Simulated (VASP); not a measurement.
# LaCr2Si2C with PBEsol + U: from relaxation to properties, part 4 of 12

What structure does LaCr2Si2C take at this level, and what are its properties? The start is a computed cell from the Materials Project.

VASP 6.6.1, plane waves and PAW; the level of theory is named at each step.

Still holding for the runs below: A U on the itinerant d states of such a compound is hard to justify; it moves the bands at the Fermi level and favours large moments.

So far, largest spin moment in the PAW sphere (μB): step 2 (magnetic order: ferromagnetic) 2.60; step 3 (magnetic order: antiferromagnetic within the cell) 2.78; step 4 (magnetic order: antiferromagnetic, q = (0, 0, 1/2)) 2.42.

## Step 5: Magnetic order: antiferromagnetic, q = (1/2, 1/2, 1/2)

Level of this step: PBEsol, DFT+U (Cr d 4 eV), spin-polarised from an antiferromagnetic start; plane waves and PAW (La, Cr_pv, Si, C) (VASP).

Next, a pattern with opposite moments, which needs a doubled cell; q is given in the reciprocal vectors of the primitive cell.

Input file INCAR:

```
SYSTEM = LaCr2Si2C
PREC = Accurate
ENCUT = 520
EDIFF = 1E-06
NELM = 150
ISMEAR = 0
SIGMA = 0.05
LREAL = .FALSE.
ALGO = Normal
GGA = PS
NBANDS = 65
ISPIN = 2
MAGMOM = 0 0 3 -3 3 -3 0 0 0 0 0 0
LDAU = .TRUE.
LDAUTYPE = 2
LDAUL = -1 2 -1 -1
LDAUU = 0 4 0 0
LDAUJ = 0 0 0 0
LDAUPRINT = 1
LASPH = .TRUE.
LMAXMIX = 6
AMIX = 0.2
BMIX = 1E-04
AMIX_MAG = 0.8
BMIX_MAG = 1E-04
LORBIT = 11
LWAVE = .FALSE.
LCHARG = .FALSE.
KPAR = 8
ISIF = 2
```

Input file POSCAR:

```
LaCr2Si2C
1.0
    8.0414506600      0.0000000000      0.0000000000
    4.0207253300      4.0207253300      0.0000000000
    4.0207253300      0.0000000000      5.5590229800
La Cr Si C
2 4 4 2
Direct
    0.0000000000      0.0000000000      0.0000000000
    0.5000000000      0.0000000000      0.0000000000
    0.5000000000      0.5000000000      0.5000000000
    0.0000000000      0.5000000000      0.5000000000
    0.0000000000      0.0000000000      0.5000000000
    0.5000000000      0.0000000000      0.5000000000
    0.6123485050      0.5000000000      0.7753029900
    0.1123485050      0.5000000000      0.7753029900
    0.8876514950      0.5000000000      0.2246970100
    0.3876514950      0.5000000000      0.2246970100
    0.7500000000      0.0000000000      0.5000000000
    0.2500000000      0.0000000000      0.5000000000
```

Input file KPOINTS:

```
Automatic mesh
0
Gamma
6 6 6
0 0 0
```

PAW data sets: La, Cr_pv, Si and C (PBE family, release 64).

Command:

```console
$ mpirun -np 8 vasp_std
```

The program printed:

```text
[... set-up lines as in an earlier step ...]
 entering main loop
       N       E                     dE             d eps       ncg     rms          rms(c)
DAV:   1     0.112114142039E+04    0.11211E+04   -0.40892E+04 14096   0.200E+03
DAV:   2     0.117136092993E+03   -0.10040E+04   -0.93526E+03 12680   0.491E+02
DAV:   3    -0.763321962737E+02   -0.19347E+03   -0.18025E+03 15270   0.198E+02
DAV:   4    -0.982133878847E+02   -0.21881E+02   -0.20430E+02 21075   0.667E+01
DAV:   5    -0.100142120488E+03   -0.19287E+01   -0.18397E+01 23135   0.188E+01    0.487E+01
DAV:   6    -0.886491651805E+02    0.11493E+02   -0.22010E+02 18672   0.646E+01    0.271E+01
DAV:   7    -0.821155337799E+02    0.65336E+01   -0.68360E+01 20848   0.458E+01    0.143E+01
DAV:   8    -0.828414774758E+02   -0.72594E+00   -0.85947E+00 20896   0.142E+01    0.896E+00
DAV:   9    -0.832246174661E+02   -0.38314E+00   -0.24385E+00 18728   0.767E+00    0.604E+00
DAV:  10    -0.834288256761E+02   -0.20421E+00   -0.11189E+00 19992   0.433E+00    0.415E+00
DAV:  11    -0.834475052841E+02   -0.18680E-01   -0.41985E-01 17672   0.272E+00    0.221E+00
DAV:  12    -0.834527169588E+02   -0.52117E-02   -0.18507E-01 18512   0.225E+00    0.986E-01
DAV:  13    -0.834633290825E+02   -0.10612E-01   -0.33210E-02 21608   0.953E-01    0.503E-01
DAV:  14    -0.834653577652E+02   -0.20287E-02   -0.99142E-03 18112   0.384E-01    0.311E-01
DAV:  15    -0.834672640908E+02   -0.19063E-02   -0.29504E-03 22448   0.273E-01    0.239E-01
DAV:  16    -0.834689823144E+02   -0.17182E-02   -0.45321E-03 17520   0.293E-01    0.163E-01
DAV:  17    -0.834691832520E+02   -0.20094E-03   -0.82190E-04 21472   0.160E-01    0.127E-01
DAV:  18    -0.834696926239E+02   -0.50937E-03   -0.11863E-03 17976   0.188E-01    0.824E-02
DAV:  19    -0.834698391895E+02   -0.14657E-03   -0.63379E-04 21192   0.114E-01    0.429E-02
DAV:  20    -0.834698790575E+02   -0.39868E-04   -0.14944E-04 21120   0.482E-02    0.261E-02
DAV:  21    -0.834698864660E+02   -0.74085E-05   -0.25956E-05 17656   0.224E-02    0.198E-02
DAV:  22    -0.834698891864E+02   -0.27204E-05   -0.70804E-06 16568   0.142E-02    0.136E-02
DAV:  23    -0.834698907012E+02   -0.15148E-05   -0.55063E-06 14792   0.144E-02    0.542E-03
DAV:  24    -0.834698914868E+02   -0.78559E-06   -0.17212E-06 10392   0.121E-02
   1 F= -.83469891E+02 E0= -.83465257E+02  d E =-.926824E-02  mag=     0.0000
```

Elapsed: 10 min, on 8 MPI ranks of AMD EPYC 7R43, shared host; peak memory 8.3 GiB; 68 min of CPU time.

OUTCAR, selected parts (step 5):

```text
   k-points           NKPTS =     46   k-points in BZ     NKDIM =     46   number of bands    NBANDS=     65

   ENCUT  =  520.0 eV  38.22 Ry    6.18 a.u.  14.95 10.57 12.76*2*pi/ulx,y,z

   NELECT =      94.0000    total number of electrons

atom =   3  type =  2  l = 2

 onsite density matrix

spin component  1

  0.5305 -0.0000 -0.0456  0.0000  0.0430
 -0.0000  0.8356 -0.0000 -0.0069 -0.0000
 -0.0456 -0.0000  0.7038 -0.0000 -0.1150
  0.0000 -0.0069 -0.0000  0.7281 -0.0000
  0.0430 -0.0000 -0.1150 -0.0000  0.6614

spin component  2

  0.1415 -0.0000 -0.0049 -0.0000 -0.0045
 -0.0000  0.1091 -0.0000 -0.0047 -0.0000
 -0.0049 -0.0000  0.1167  0.0000  0.1167
 -0.0000 -0.0047  0.0000  0.1519  0.0000
 -0.0045 -0.0000  0.1167  0.0000  0.2891

 occupancies and eigenvectors

  o =  0.0578  v =  0.0000  0.0000  0.0000  0.0000  0.0000 -0.0279  0.0000 -0.8927  0.0000  0.4498      0.0000  0.0000  0.0000  0.0000  0.0000  0.0000  0.0000  0.0000  0.0000  0.0000
  o =  0.1086  v =  0.0000  0.0000  0.0000  0.0000  0.0000  0.0000 -0.9940 -0.0000 -0.1090  0.0000      0.0000  0.0000  0.0000  0.0000  0.0000  0.0000  0.0000  0.0000  0.0000  0.0000
  o =  0.1414  v =  0.0000  0.0000  0.0000  0.0000  0.0000  0.9992  0.0000 -0.0115  0.0000  0.0392      0.0000  0.0000  0.0000  0.0000  0.0000  0.0000  0.0000  0.0000  0.0000  0.0000
  o =  0.1524  v =  0.0000  0.0000  0.0000  0.0000  0.0000  0.0000  0.1090  0.0000 -0.9940 -0.0000      0.0000  0.0000  0.0000  0.0000  0.0000  0.0000  0.0000  0.0000  0.0000  0.0000
  o =  0.3481  v =  0.0000  0.0000  0.0000  0.0000  0.0000 -0.0298  0.0000  0.4505 -0.0000  0.8923      0.0000  0.0000  0.0000  0.0000  0.0000  0.0000  0.0000  0.0000  0.0000  0.0000
  o =  0.5164  v =  0.9737  0.0000  0.1169 -0.0000 -0.1958  0.0000  0.0000  0.0000  0.0000  0.0000      0.0000  0.0000  0.0000  0.0000  0.0000  0.0000  0.0000  0.0000  0.0000  0.0000
  o =  0.5659  v =  0.0732  0.0000  0.6531  0.0000  0.7537  0.0000  0.0000  0.0000  0.0000  0.0000      0.0000  0.0000  0.0000  0.0000  0.0000  0.0000  0.0000  0.0000  0.0000  0.0000
  o =  0.7277  v =  0.0000 -0.0636 -0.0000 -0.9980  0.0000  0.0000  0.0000  0.0000  0.0000  0.0000      0.0000  0.0000  0.0000  0.0000  0.0000  0.0000  0.0000  0.0000  0.0000  0.0000
  o =  0.8134  v =  0.2160 -0.0000 -0.7482  0.0000  0.6273  0.0000  0.0000  0.0000  0.0000  0.0000      0.0000  0.0000  0.0000  0.0000  0.0000  0.0000  0.0000  0.0000  0.0000  0.0000
  o =  0.8360  v = -0.0000 -0.9980  0.0000  0.0636 -0.0000  0.0000  0.0000  0.0000  0.0000  0.0000      0.0000  0.0000  0.0000  0.0000  0.0000  0.0000  0.0000  0.0000  0.0000  0.0000

atom =   4  type =  2  l = 2

 onsite density matrix

spin component  1

  0.1415 -0.0000 -0.0049  0.0000 -0.0045
 -0.0000  0.1091 -0.0000 -0.0047 -0.0000
 -0.0049 -0.0000  0.1167  0.0000  0.1167
  0.0000 -0.0047  0.0000  0.1519  0.0000
 -0.0045 -0.0000  0.1167  0.0000  0.2891

spin component  2

  0.5305 -0.0000 -0.0456  0.0000  0.0430
 -0.0000  0.8356 -0.0000 -0.0069  0.0000
 -0.0456 -0.0000  0.7038 -0.0000 -0.1150
  0.0000 -0.0069 -0.0000  0.7281 -0.0000
  0.0430  0.0000 -0.1150 -0.0000  0.6614

 occupancies and eigenvectors

  o =  0.0578  v = -0.0279  0.0000 -0.8927  0.0000  0.4498  0.0000  0.0000  0.0000  0.0000  0.0000      0.0000  0.0000  0.0000  0.0000  0.0000  0.0000  0.0000  0.0000  0.0000  0.0000
  o =  0.1086  v = -0.0000 -0.9940 -0.0000 -0.1090  0.0000  0.0000  0.0000  0.0000  0.0000  0.0000      0.0000  0.0000  0.0000  0.0000  0.0000  0.0000  0.0000  0.0000  0.0000  0.0000
  o =  0.1414  v =  0.9992 -0.0000 -0.0115 -0.0000  0.0392  0.0000  0.0000  0.0000  0.0000  0.0000      0.0000  0.0000  0.0000  0.0000  0.0000  0.0000  0.0000  0.0000  0.0000  0.0000
  o =  0.1524  v = -0.0000  0.1090  0.0000 -0.9940  0.0000  0.0000  0.0000  0.0000  0.0000  0.0000      0.0000  0.0000  0.0000  0.0000  0.0000  0.0000  0.0000  0.0000  0.0000  0.0000
[...]
o =  0.3481  v = -0.0298 -0.0000  0.4505  0.0000 -0.8923  0.0000  0.0000  0.0000  0.0000  0.0000      0.0000  0.0000  0.0000  0.0000  0.0000  0.0000  0.0000  0.0000  0.0000  0.0000
  o =  0.5164  v =  0.0000  0.0000  0.0000  0.0000  0.0000  0.9737 -0.0000  0.1169 -0.0000  0.1958      0.0000  0.0000  0.0000  0.0000  0.0000  0.0000  0.0000  0.0000  0.0000  0.0000
  o =  0.5659  v =  0.0000  0.0000  0.0000  0.0000  0.0000 -0.0732 -0.0000 -0.6531 -0.0000  0.7537      0.0000  0.0000  0.0000  0.0000  0.0000  0.0000  0.0000  0.0000  0.0000  0.0000
  o =  0.7277  v =  0.0000  0.0000  0.0000  0.0000  0.0000 -0.0000 -0.9980  0.0000 -0.0636  0.0000      0.0000  0.0000  0.0000  0.0000  0.0000  0.0000  0.0000  0.0000  0.0000  0.0000
  o =  0.8134  v =  0.0000  0.0000  0.0000  0.0000  0.0000 -0.2160  0.0000  0.7482  0.0000  0.6273      0.0000  0.0000  0.0000  0.0000  0.0000  0.0000  0.0000  0.0000  0.0000  0.0000
  o =  0.8360  v =  0.0000  0.0000  0.0000  0.0000  0.0000 -0.0000  0.0636  0.0000 -0.9980  0.0000      0.0000  0.0000  0.0000  0.0000  0.0000  0.0000  0.0000  0.0000  0.0000  0.0000

 E-fermi :   9.5899

 spin component 1
 k-point     1 :       0.0000    0.0000    0.0000
  band No.  band energies     occupation
    ...
     42       8.0931      1.00000
     43       8.0944      1.00000
     44       8.3663      1.00000
     45       9.1155      1.00000
     46       9.4477      0.99997
     47      10.0565      0.00000
     48      10.1465      0.00000
     49      10.1521      0.00000
     50      10.1866      0.00000
     51      10.1911      0.00000
    ...

 k-point     2 :       0.1667    0.0000   -0.0000
  band No.  band energies     occupation
    ...
     43       8.1643      1.00000
     44       8.2966      1.00000
     45       9.1329      1.00000
     46       9.4151      1.00000
     47       9.4911      0.99741
     48       9.9343      0.00000
     49      10.2507      0.00000
     50      10.3287      0.00000
     51      10.5635      0.00000
     52      10.7260      0.00000
    ...

  Total        8.2548029      8.2548029     -1.1443446      0.7217074      0.0000000      0.0000000
  in kB       73.5834273     73.5834273    -10.2007036      6.4333098      0.0000000      0.0000000
  external PRESSURE =      45.6553837 kB  Pullay stress =       0.0000000 kB

 POSITION                                       TOTAL-FORCE (eV/Angst)
 -----------------------------------------------------------------------------------
      0.00000      0.00000      0.00000        -0.000000      0.000000     -0.000000
      4.02073      0.00000      0.00000        -0.000000      0.000000     -0.000000
      8.04145      2.01036      2.77951        -0.000000      0.000000     -0.000000
      4.02073      2.01036      2.77951        -0.000000      0.000000     -0.000000
      2.01036      0.00000      2.77951         0.000000      0.000000     -0.000000
      6.03109      0.00000      2.77951         0.000000      0.000000     -0.000000
     10.05181      2.01036      4.30993        -0.000000     -0.000000      0.879391
      6.03109      2.01036      4.30993        -0.000000     -0.000000      0.879391
     10.05181      2.01036      1.24910        -0.000000      0.000000     -0.879391
      6.03109      2.01036      1.24910        -0.000000      0.000000     -0.879391
      8.04145      0.00000      2.77951         0.000000      0.000000     -0.000000
      4.02073      0.00000      2.77951         0.000000      0.000000     -0.000000
 -----------------------------------------------------------------------------------
    total drift:                                0.000000      0.000000      0.000000

  FREE ENERGIE OF THE ION-ELECTRON SYSTEM (eV)
  ---------------------------------------------------
  free  energy   TOTEN  =       -83.4698914868 eV

  energy  without entropy=      -83.4606232430  energy(sigma->0) =      -83.46525736

 magnetization (x)
# of ion       s       p       d       f       tot
--------------------------------------------------
    1        0.000   0.000   0.000   0.000   0.000
    2        0.000   0.000   0.000   0.000   0.000
    3        0.022   0.037   2.643   0.000   2.702
    4       -0.022  -0.037  -2.643   0.000  -2.702
    5        0.022   0.037   2.643   0.000   2.702
    6       -0.022  -0.037  -2.643   0.000  -2.702
    7        0.000   0.000   0.000   0.000   0.000
    8        0.000   0.000   0.000   0.000   0.000
    9        0.000   0.000   0.000   0.000   0.000
   10        0.000   0.000   0.000   0.000   0.000
   11        0.000   0.000   0.000   0.000   0.000
   12        0.000   0.000   0.000   0.000   0.000
--------------------------------------------------
tot          0.000   0.000   0.000   0.000   0.000

[... 1 part as in an earlier step ...]

[... 14 further parts left out ...]
```

At this level the cell is under a pressure of 4.6 GPa, so at these settings it is away from equilibrium.

This step gave:

```yaml
scf_cycles: 24
irreducible_k_points: 46
symmetry_operations: 8
free_energy_toten: -83.4699 eV
energy_at_zero_smearing: -83.4653 eV
fermi_energy: 9.590 eV
pressure: 4.566 GPa
```

Spin moment in the PAW sphere by atom:

| atom | spin moment in the PAW sphere (μB) |
| --- | --- |
| La1 | 0.00 |
| La2 | 0.00 |
| Cr3 | 2.70 |
| Cr4 | -2.70 |
| Cr5 | 2.70 |
| Cr6 | -2.70 |
| Si7 | 0.00 |
| Si8 | 0.00 |
| Si9 | 0.00 |
| Si10 | 0.00 |
| C11 | 0.00 |
| C12 | 0.00 |

Force by atom:

| atom | x (eV/Å) | y (eV/Å) | z (eV/Å) | size |
| --- | --- | --- | --- | --- |
| La1 | 0.000 | 0.000 | 0.000 | 0.000 |
| La2 | 0.000 | 0.000 | 0.000 | 0.000 |
| Cr3 | 0.000 | 0.000 | 0.000 | 0.000 |
| Cr4 | 0.000 | 0.000 | 0.000 | 0.000 |
| Cr5 | 0.000 | 0.000 | 0.000 | 0.000 |
| Cr6 | 0.000 | 0.000 | 0.000 | 0.000 |
| Si7 | 0.000 | 0.000 | 0.879 | 0.879 |
| Si8 | 0.000 | 0.000 | 0.879 | 0.879 |
| Si9 | 0.000 | 0.000 | -0.879 | 0.879 |
| Si10 | 0.000 | 0.000 | -0.879 | 0.879 |
| C11 | 0.000 | 0.000 | 0.000 | 0.000 |
| C12 | 0.000 | 0.000 | 0.000 | 0.000 |

The energy lies +54.0 meV an atom from the first pattern. The run ends antiferromagnetic with a largest moment of 2.70 μB, and the mesh shows no gap.

(Part 4 of 12 ends here.)

[Lines on the potential files, build, host, timing and source positions are cut from VASP's logs without a mark.]

[Logs are printed without paths, hosts, clocks, repeated set-up lines and the standing remarks that a program may print on its own settings, such as how far it seeks lower states.]

[Hosts, paths, dates, database ids (printed as entryN), source tags and the programs' standing remarks are cut or masked in the printed files.]

[A measured line is paired with the nearest computed mode of its activity, which favours agreement.]

[In band tables of VASP the shares of atoms and orbitals are scaled to a sum of 1 inside the atoms' spheres.]
